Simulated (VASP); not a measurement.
All values below come from r2SCAN meta-GGA, VASP's PBE PAW potentials (set 64) (plane waves; VASP).

Input for VASP

KPOINTS:
```
Automatic
0
Gamma
 6 6 1
0 0 0
```

**POSCAR**
```
Ba(100) slab
1
    5.0798288060     0.0000000000    -0.0000000000
    0.0000000000     5.0798288060    -0.0000000000
    0.0000000000    -0.0000000000    25.3384289447
Ba
4
Direct
  0.5000000000   0.0000000000   0.3496410000
  0.0000000000   0.5000000000   0.4498800000
  0.5000000000   0.0000000000   0.5501200000
  0.0000000000   0.5000000000   0.6503590000
```

**INCAR**
```
! general
SYSTEM  = Ba(100) slab
PREC    = Normal
ENCUT   = 400
LREAL   = .FALSE.
LASPH   = .TRUE.

! electronic loop
EDIFF   = 1E-5
NELM    = 100
NELMIN  = 4
ALGO    = Normal
LMAXMIX = 4
LMIXTAU = .TRUE.

! smearing
ISMEAR  = 1
SIGMA   = 0.1

! functional
METAGGA = R2SCAN

! ions
IBRION  = 2
NSW     = 50
ISIF    = 2
EDIFFG  = -0.03

! output
LWAVE   = .TRUE.
LCHARG  = .FALSE.

! other
LDIPOL  = .TRUE.
IDIPOL  = 3
DIPOL   = 0.5 0.5 0.5
```

POTCAR, in this order: Ba_sv (PBE.64 set). Program: vasp_std.

What VASP printed:

OUTCAR:
```
 ion  position               nearest neighbor table
   1  0.500  0.000  0.350-   2 4.40   2 4.40   2 4.40   2 4.40
   2  0.000  0.500  0.450-   1 4.40   1 4.40   1 4.40   1 4.40   3 4.40   3 4.40   3 4.40   3 4.40
  LATTYP: Found a simple tetragonal cell.
 ALAT       =     5.0798288060
 C/A-ratio  =     4.9880478088
 Subroutine PRICEL returns:
 Original cell was already a primitive cell.
 Subroutine GETGRP returns: Found 16 space group operations
The static configuration has the point symmetry D_2d.
 The point group associated with its full space group is D_4h.
The dynamic configuration has the point symmetry D_2d.
 Subroutine INISYM returns: Found 16 space group operations
 Subroutine IBZKPT returns following result:
 Found     10 irreducible k-points:

 Following reciprocal coordinates:
            Coordinates               Weight
  0.000000  0.000000  0.000000      1.000000
  0.166667  0.000000  0.000000      4.000000
  0.333333  0.000000  0.000000      4.000000
  0.500000  0.000000  0.000000      2.000000
  0.166667  0.166667  0.000000      4.000000
  0.333333  0.166667  0.000000      8.000000
  0.500000  0.166667  0.000000      4.000000
...
```

**OSZICAR**
```
...
DAV:   8    -0.104648024902E+03   -0.34153E-04   -0.15199E-04   576   0.974E-02    0.568E-03
DAV:   9    -0.104648095801E+03   -0.70899E-04   -0.62777E-05   440   0.642E-02    0.288E-03
DAV:  10    -0.104648130116E+03   -0.34315E-04   -0.37071E-05   352   0.525E-02    0.231E-03
DAV:  11    -0.104648167999E+03   -0.37883E-04   -0.14226E-05   416   0.236E-02    0.197E-03
DAV:  12    -0.104648177563E+03   -0.95638E-05   -0.41943E-06   320   0.139E-02
   3 F= -.10464818E+03 E0= -.10464703E+03  d E =0.476398E-01
       N       E                     dE             d eps       ncg     rms          rms(c)
DAV:   1    -0.104467990812E+03    0.18018E+00   -0.20464E+01   480   0.207E+01    0.756E-01
DAV:   2    -0.104608500276E+03   -0.14051E+00   -0.84131E-01   568   0.536E+00    0.398E-01
DAV:   3    -0.104652376455E+03   -0.43876E-01   -0.33159E-01   528   0.312E+00    0.206E-01
DAV:   4    -0.104648329476E+03    0.40470E-02   -0.59241E-02   576   0.111E+00    0.148E-01
DAV:   5    -0.104650635855E+03   -0.23064E-02   -0.11264E-02   528   0.660E-01    0.955E-02
DAV:   6    -0.104652333864E+03   -0.16980E-02   -0.10746E-02   528   0.457E-01    0.322E-02
DAV:   7    -0.104651703719E+03    0.63015E-03   -0.20032E-03   544   0.260E-01    0.171E-02
DAV:   8    -0.104652104278E+03   -0.40056E-03   -0.51068E-04   600   0.141E-01    0.117E-02
DAV:   9    -0.104652349513E+03   -0.24524E-03   -0.50136E-04   496   0.152E-01    0.879E-03
DAV:  10    -0.104652473149E+03   -0.12364E-03   -0.19599E-04   504   0.112E-01    0.524E-03
DAV:  11    -0.104652561444E+03   -0.88295E-04   -0.50191E-05   464   0.387E-02    0.398E-03
DAV:  12    -0.104652604823E+03   -0.43379E-04   -0.22600E-05   336   0.265E-02    0.233E-03
DAV:  13    -0.104652612842E+03   -0.80184E-05   -0.10487E-05   336   0.271E-02
   4 F= -.10465261E+03 E0= -.10465134E+03  d E =0.432045E-01
       N       E                     dE             d eps       ncg     rms          rms(c)
DAV:   1    -0.104632891875E+03    0.19713E-01   -0.19648E+00   480   0.640E+00    0.234E-01
DAV:   2    -0.104645817173E+03   -0.12925E-01   -0.80724E-02   512   0.172E+00    0.114E-01
DAV:   3    -0.104652896380E+03   -0.70792E-02   -0.30181E-02   488   0.120E+00    0.609E-02
DAV:   4    -0.104651432422E+03    0.14640E-02   -0.10980E-02   528   0.485E-01    0.407E-02
DAV:   5    -0.104653433391E+03   -0.20010E-02   -0.44588E-03   488   0.359E-01    0.203E-02
DAV:   6    -0.104653792962E+03   -0.35957E-03   -0.11033E-03   496   0.224E-01    0.108E-02
DAV:   7    -0.104653832722E+03   -0.39760E-04   -0.27427E-04   504   0.123E-01    0.516E-03
DAV:   8    -0.104653866875E+03   -0.34153E-04   -0.19093E-04   512   0.110E-01    0.425E-03
DAV:   9    -0.104653896292E+03   -0.29417E-04   -0.56306E-05   336   0.571E-02    0.167E-03
DAV:  10    -0.104653895870E+03    0.42168E-06   -0.94149E-06   400   0.221E-02
   5 F= -.10465390E+03 E0= -.10465264E+03  d E =0.419215E-01
       N       E                     dE             d eps       ncg     rms          rms(c)
DAV:   1    -0.104653729099E+03    0.16719E-03   -0.15093E-02   480   0.563E-01    0.206E-02
DAV:   2    -0.104653743714E+03   -0.14616E-04   -0.74275E-04   480   0.164E-01    0.999E-03
DAV:   3    -0.104653848174E+03   -0.10446E-03   -0.26852E-04   496   0.114E-01    0.537E-03
DAV:   4    -0.104653873210E+03   -0.25036E-04   -0.15154E-04   400   0.542E-02    0.395E-03
DAV:   5    -0.104653898941E+03   -0.25731E-04   -0.34939E-05   336   0.321E-02    0.242E-03
DAV:   6    -0.104653903921E+03   -0.49792E-05   -0.14872E-05   320   0.218E-02
   6 F= -.10465390E+03 E0= -.10465265E+03  d E =0.419135E-01
       N       E                     dE             d eps       ncg     rms          rms(c)
DAV:   1    -0.104653148697E+03    0.75024E-03   -0.10708E-01   480   0.158E+00    0.551E-02
DAV:   2    -0.104650992798E+03    0.21559E-02   -0.98169E-03   488   0.489E-01    0.310E-02
DAV:   3    -0.104651316239E+03   -0.32344E-03   -0.86797E-04   600   0.163E-01    0.208E-02
DAV:   4    -0.104653211999E+03   -0.18958E-02   -0.22520E-03   544   0.171E-01    0.111E-02
DAV:   5    -0.104653145182E+03    0.66817E-04   -0.20886E-04   552   0.843E-02    0.711E-03
DAV:   6    -0.104653921035E+03   -0.77585E-03   -0.48804E-04   480   0.102E-01    0.762E-03
DAV:   7    -0.104653944363E+03   -0.23328E-04   -0.49639E-05   456   0.329E-02    0.579E-03
DAV:   8    -0.104653980254E+03   -0.35891E-04   -0.61126E-06   368   0.147E-02    0.505E-03
DAV:   9    -0.104654251478E+03   -0.27122E-03   -0.10584E-04   440   0.484E-02    0.314E-03
DAV:  10    -0.104654270176E+03   -0.18698E-04   -0.16887E-05   432   0.234E-02    0.243E-03
DAV:  11    -0.104654332510E+03   -0.62334E-04   -0.13416E-05   344   0.191E-02    0.173E-03
DAV:  12    -0.104654365442E+03   -0.32932E-04   -0.12349E-05   392   0.192E-02    0.680E-04
DAV:  13    -0.104654368835E+03   -0.33923E-05   -0.47856E-06   304   0.182E-02
   7 F= -.10465437E+03 E0= -.10465312E+03  d E =-.464914E-03
       N       E                     dE             d eps       ncg     rms          rms(c)
DAV:   1    -0.104644228215E+03    0.10137E-01   -0.96383E-01   480   0.474E+00    0.166E-01
DAV:   2    -0.104642127640E+03    0.21006E-02   -0.66319E-02   512   0.134E+00    0.921E-02
DAV:   3    -0.104643802627E+03   -0.16750E-02   -0.68699E-03   608   0.437E-01    0.579E-02
DAV:   4    -0.104650273763E+03   -0.64711E-02   -0.10086E-02   560   0.385E-01    0.303E-02
DAV:   5    -0.104651148658E+03   -0.87489E-03   -0.13363E-03   584   0.238E-01    0.180E-02
DAV:   6    -0.104654058347E+03   -0.29097E-02   -0.21999E-03   488   0.244E-01    0.181E-02
DAV:   7    -0.104654315360E+03   -0.25701E-03   -0.27382E-04   616   0.805E-02    0.124E-02
DAV:   8    -0.104654796035E+03   -0.48067E-03   -0.15581E-04   520   0.747E-02    0.944E-03
DAV:   9    -0.104655433876E+03   -0.63784E-03   -0.53545E-04   544   0.122E-01    0.596E-03
DAV:  10    -0.104655472140E+03   -0.38263E-04   -0.67279E-05   536   0.510E-02    0.395E-03
DAV:  11    -0.104655558921E+03   -0.86781E-04   -0.26292E-05   360   0.339E-02    0.242E-03
DAV:  12    -0.104655558854E+03    0.66766E-07   -0.78123E-05   400   0.447E-02
   8 F= -.10465556E+03 E0= -.10465431E+03  d E =-.165493E-02
       N       E                     dE             d eps       ncg     rms          rms(c)
DAV:   1    -0.104611643827E+03    0.43915E-01   -0.38593E+00   480   0.950E+00    0.330E-01
DAV:   2    -0.104630925665E+03   -0.19282E-01   -0.21400E-01   520   0.254E+00    0.181E-01
DAV:   3    -0.104633342212E+03   -0.24165E-02   -0.27742E-02   584   0.861E-01    0.109E-01
DAV:   4    -0.104645497045E+03   -0.12155E-01   -0.25397E-02   568   0.635E-01    0.599E-02
DAV:   5    -0.104648320000E+03   -0.28230E-02   -0.47805E-03   568   0.490E-01    0.335E-02
DAV:   6    -0.104654411001E+03   -0.60910E-02   -0.56181E-03   480   0.432E-01    0.306E-02
DAV:   7    -0.104654739939E+03   -0.32894E-03   -0.98468E-04   616   0.176E-01    0.184E-02
DAV:   8    -0.104656301694E+03   -0.15618E-02   -0.11515E-03   480   0.212E-01    0.135E-02
DAV:   9    -0.104656982222E+03   -0.68053E-03   -0.12456E-03   576   0.189E-01    0.910E-03
DAV:  10    -0.104656991905E+03   -0.96835E-05   -0.14527E-04   584   0.861E-02    0.680E-03
DAV:  11    -0.104657205489E+03   -0.21358E-03   -0.21119E-04   544   0.105E-01    0.357E-03
DAV:  12    -0.104657057085E+03    0.14840E-03   -0.33514E-04   496   0.972E-02    0.298E-03
DAV:  13    -0.104657284040E+03   -0.22695E-03   -0.10513E-04   424   0.732E-02    0.161E-03
DAV:  14    -0.104657304167E+03   -0.20128E-04   -0.32549E-05   360   0.436E-02    0.139E-03
DAV:  15    -0.104657380122E+03   -0.75955E-04   -0.19437E-05   336   0.356E-02    0.863E-04
DAV:  16    -0.104657413854E+03   -0.33731E-04   -0.11967E-05   320   0.213E-02    0.550E-04
DAV:  17    -0.104657440346E+03   -0.26492E-04   -0.11449E-05   320   0.248E-02    0.491E-04
DAV:  18    -0.104657446740E+03   -0.63941E-05   -0.46705E-06   304   0.157E-02
   9 F= -.10465745E+03 E0= -.10465619E+03  d E =-.354282E-02
```

File OUTCAR:
```
------------------------ aborting loop because EDIFF is reached ----------------------------------------
  FORCE on cell =-STRESS in cart. coord.  units (eV):
  Direction    XX          YY          ZZ          XY          YZ          ZX
  --------------------------------------------------------------------------------------
  Total       -1.1167541     -1.1167541     -0.1776660      0.0000000     -0.0000000      0.0000000
  in kB       -2.7364674     -2.7364674     -0.4353484      0.0000000     -0.0000000      0.0000000
  external PRESSURE =      -1.9694278 kB  Pullay stress =       0.0000000 kB
  volume of cell :      653.85
      direct lattice vectors                 reciprocal lattice vectors
     5.079828806  0.000000000  0.000000000     0.196857028  0.000000000  0.000000000
     0.000000000  5.079828806  0.000000000     0.000000000  0.196857028  0.000000000
     0.000000000  0.000000000 25.338428945     0.000000000  0.000000000  0.039465746
 POSITION                                       TOTAL-FORCE (eV/Angst)
 -----------------------------------------------------------------------------------
      2.53991      0.00000      8.86863         0.000000      0.000000      0.021369
      0.00000      2.53991     11.51967        -0.000000      0.000000     -0.004699
      2.53991      0.00000     13.81876        -0.000000     -0.000000      0.004699
      0.00000      2.53991     16.46980        -0.000000      0.000000     -0.021369
 -----------------------------------------------------------------------------------
    total drift:                                0.000000      0.000000     -0.000000
  FREE ENERGIE OF THE ION-ELECTRON SYSTEM (eV)
  ---------------------------------------------------
  free  energy   TOTEN  =      -104.6574467397 eV

  energy  without entropy=     -104.6536892670  energy(sigma->0) =     -104.65619425

 reached required accuracy - stopping structural energy minimisation
```
(Selected blocks of OUTCAR.)

CONTCAR:
```
Ba(100) slab
   1.00000000000000
     5.0798288060000001    0.0000000000000000    0.0000000000000000
     0.0000000000000000    5.0798288060000001    0.0000000000000000
     0.0000000000000000    0.0000000000000000   25.3384289446999986
  Ba
     4
Direct
     0.5000000000000000    0.0000000000000000    0.3500070365843974
     0.0000000000000000    0.5000000000000000    0.4546321920526502
     0.5000000000000000    0.0000000000000000    0.5453678079473500
     0.0000000000000000    0.5000000000000000    0.6499929634156026
```

OUTCAR:
```
 val. band max:       -0.7248318275   @ k =   0.3333   0.1667   0.0000

 cond. band min:      -0.5839961411   @ k =   0.3333   0.0000   0.0000


 Fermi energy:        -0.6064829448

 k-point     1 :       0.0000    0.0000    0.0000
  band No.  band energies     occupation
      1     -31.3418      2.00000
      2     -31.3417      2.00000
      3     -30.4698      2.00000
      4     -30.4204      2.00000
      5     -16.1118      2.00000
      6     -16.1058      2.00000
      7     -16.0075      2.00000
      8     -16.0075      2.00000
      9     -16.0062      2.00000
     10     -16.0062      2.00000
     11     -15.3246      2.00000
     12     -15.2646      2.00000
     13     -15.2646      2.00000
     14     -15.1700      2.00000
     15     -15.0633      2.00000
     16     -15.0633      2.00000
     17      -3.2045      2.00000
     18      -2.4814      2.00000
     19      -1.5207      2.00000
     20      -1.0649      2.00000
     21      -1.0305      2.00000
     22      -0.4076     -0.01660
     23       0.0788     -0.00000
     24       0.1459     -0.00000

 k-point     2 :       0.1667    0.0000    0.0000
  band No.  band energies     occupation
      1     -31.3411      2.00000
      2     -31.3410      2.00000
      3     -30.4659      2.00000
      4     -30.4231      2.00000
      5     -16.1114      2.00000
      6     -16.1051      2.00000
      7     -16.0264      2.00000
      8     -16.0263      2.00000
      9     -16.0049      2.00000
     10     -16.0039      2.00000
     11     -15.3286      2.00000
     12     -15.3026      2.00000
     13     -15.2510      2.00000
     14     -15.1434      2.00000
     15     -15.0780      2.00000
     16     -15.0764      2.00000
     17      -2.9580      2.00000
     18      -2.2829      2.00000
     19      -1.3822      2.00000
     20      -0.9685      2.00000
     21      -0.8727      2.00109
     22      -0.3678     -0.00378
     23       0.0741     -0.00000
     24       0.2357     -0.00000
...
```

Unless said otherwise, spin-orbit coupling is left out, though it shifts the bands of the heavy elements here.

The cell is a thin slab with vacuum, built from Ba (bcc): (100) face. It is a metal, so the printed band edges don't mark a gap.

The first ionic step (not shown) stopped at NELM = 100 before reaching self-consistency, and its energy came out too low. The positive d E of steps 3 to 6 is counted from it and is no real rise in energy. The later steps are converged.
